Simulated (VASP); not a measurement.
Consider the following.

```
BaF2
1.0
    4.44662     0.00000     0.00000
    0.00000     6.28847     0.00000
    0.00000     0.00000    28.55388
Ba F
6 12
Direct
  0.00000   0.00000   0.30534
  0.50000   0.50000   0.38321
  0.00000   0.00000   0.46107
  0.50000   0.50000   0.53893
  0.00000   0.00000   0.61679
  0.50000   0.50000   0.69466
  0.50000   0.25000   0.30534
  0.00000   0.25000   0.38321
  0.00000   0.75000   0.38321
  0.50000   0.75000   0.30534
  0.50000   0.25000   0.46107
  0.00000   0.25000   0.53893
  0.00000   0.75000   0.53893
  0.50000   0.75000   0.46107
  0.50000   0.25000   0.61679
  0.00000   0.25000   0.69466
  0.00000   0.75000   0.69466
  0.50000   0.75000   0.61679
```

Computed with PBE GGA, VASP's PBE PAW potentials (set 64) (plane waves; VASP 6.6.1). Settings: PREC = Normal, LREAL = Auto, EDIFF = 1E-5, 450 eV cut-off, 5×3×1 Γ-centred mesh, Gaussian smearing of 0.050 eV, potentials Ba_sv F.

**Question.** The ions are relaxed. Give the cell that the relaxation ends in.

**Answer.** 
```
BaF2
1.0
    4.44662     0.00000     0.00000
    0.00000     6.28847     0.00000
    0.00000     0.00000    28.55388
Ba F
6 12
Direct
  0.00000   0.00000   0.30999
  0.50000   0.50000   0.37945
  0.00000   0.00000   0.46227
  0.50000   0.50000   0.53773
  0.00000   0.00000   0.62055
  0.50000   0.50000   0.69001
  0.50000   0.23291   0.30625
  0.00000   0.24894   0.38284
  0.00000   0.75106   0.38284
  0.50000   0.76709   0.30625
  0.50000   0.25063   0.46026
  0.00000   0.24937   0.53974
  0.00000   0.75063   0.53974
  0.50000   0.74937   0.46026
  0.50000   0.25106   0.61716
  0.00000   0.26709   0.69375
  0.00000   0.73291   0.69375
  0.50000   0.74894   0.61716
```

**Question.** How much energy does the relaxation gain?

**Answer.** The energy (σ→0) changes by -14.6 meV/atom, in 11 ionic steps.

The cell is a thin slab with vacuum, built from BaF2 (fluorite): (110) face.
